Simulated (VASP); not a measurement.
Data:

```
CELL_PARAMETERS angstrom
      1.22705    -2.12531     0.00000
      1.22705     2.12531     0.00000
      0.00000     0.00000     3.95823
ATOMIC_POSITIONS crystal
  Co 0.33333 0.66667 0.25000
  Co 0.66667 0.33333 0.75000
```
Starting moments (μB, in the order of the record's atoms Co Co): 1.6 1.6.

The numbers are results of PBEsol GGA, VASP's PBE PAW potentials (set 64) (plane waves; VASP), not measurements. Run with 480 eV cut-off, 24×24×12 Γ-centred mesh, first-order Methfessel-Paxton smearing of 0.10 eV, potentials Co.

Each row applies one change to this cell, which was relaxed at other settings and keeps the small stress of the first row; at a fixed cut-off the stress holds a Pulay part, so it need not integrate to ΔE exactly. Stress is in GPa, positive when the cell is compressed.

| change | ΔE (meV/atom) | σxx | σyy | σzz | largest shear component, with its sign (GPa) | largest force (eV/Å) | moment (μB) |
|---|---|---|---|---|---|---|---|
| none | 0.0 | 0.00 | 0.00 | 0.15 | 0.00 | 0.000 | 3.11 |
| uniaxial strain of +0.5 % along x with the ions relaxed | 0.3 | -1.95 | -0.88 | -0.47 | 0.00 | 0.000 | 3.13 |
| uniaxial strain of -0.5 % along x with the ions relaxed | 0.3 | 2.06 | 0.88 | 0.78 | 0.00 | 0.000 | 3.10 |
| uniaxial strain of +1.0 % along x with the ions relaxed | 1.2 | -3.79 | -1.74 | -1.06 | 0.00 | 0.000 | 3.14 |
| uniaxial strain of -1.0 % along x with the ions relaxed | 1.3 | 4.29 | 1.78 | 1.45 | 0.00 | 0.000 | 3.09 |
| uniaxial strain of +1.5 % along x with the ions relaxed | 2.7 | -5.58 | -2.60 | -1.66 | 0.00 | 0.000 | 3.15 |
| uniaxial strain of -1.5 % along x with the ions relaxed | [?] | [?] | [?] | [?] | [?] | [?] | [?] |
| uniaxial strain of +2.0 % along x with the ions relaxed | 4.8 | -7.30 | -3.43 | -2.24 | 0.00 | 0.001 | 3.16 |
| uniaxial strain of -2.0 % along x with the ions relaxed | 5.6 | 9.14 | 3.70 | 2.87 | 0.00 | 0.001 | 3.08 |
| uniaxial strain of +2.5 % along x with the ions relaxed | 7.4 | -8.94 | -4.25 | -2.81 | 0.00 | 0.000 | 3.17 |
| uniaxial strain of -2.5 % along x with the ions relaxed | 9.0 | 11.75 | 4.74 | 3.64 | 0.00 | 0.000 | 3.08 |
| uniaxial strain of +3.0 % along x with the ions relaxed | [?] | [?] | [?] | [?] | [?] | [?] | [?] |
| uniaxial strain of -3.0 % along x with the ions relaxed | 13.3 | 14.45 | 5.80 | 4.40 | 0.00 | 0.000 | 3.07 |

Question: Some entries are withheld; supply them.

Answer: 
- uniaxial strain of +3.0 % along x with the ions relaxed, ΔE (meV/atom): 10.5
- uniaxial strain of +3.0 % along x with the ions relaxed, σxx: -10.54
- uniaxial strain of +3.0 % along x with the ions relaxed, σyy: -5.08
- uniaxial strain of +3.0 % along x with the ions relaxed, σzz: -3.39
- uniaxial strain of +3.0 % along x with the ions relaxed, largest shear component, with its sign (GPa): 0.00
- uniaxial strain of +3.0 % along x with the ions relaxed, largest force (eV/Å): 0.001
- uniaxial strain of +3.0 % along x with the ions relaxed, moment (μB): 3.18
- uniaxial strain of -1.5 % along x with the ions relaxed, ΔE (meV/atom): 3.1
- uniaxial strain of -1.5 % along x with the ions relaxed, σxx: 6.65
- uniaxial strain of -1.5 % along x with the ions relaxed, σyy: 2.72
- uniaxial strain of -1.5 % along x with the ions relaxed, σzz: 2.14
- uniaxial strain of -1.5 % along x with the ions relaxed, largest shear component, with its sign (GPa): 0.00
- uniaxial strain of -1.5 % along x with the ions relaxed, largest force (eV/Å): 0.000
- uniaxial strain of -1.5 % along x with the ions relaxed, moment (μB): 3.09

Failed runs are left out, and for metals the shear rows, which the mesh's noise covers.

The compound is Co in the hcp structure. The spin order is the one that the start imposed; others were not tried in this run.
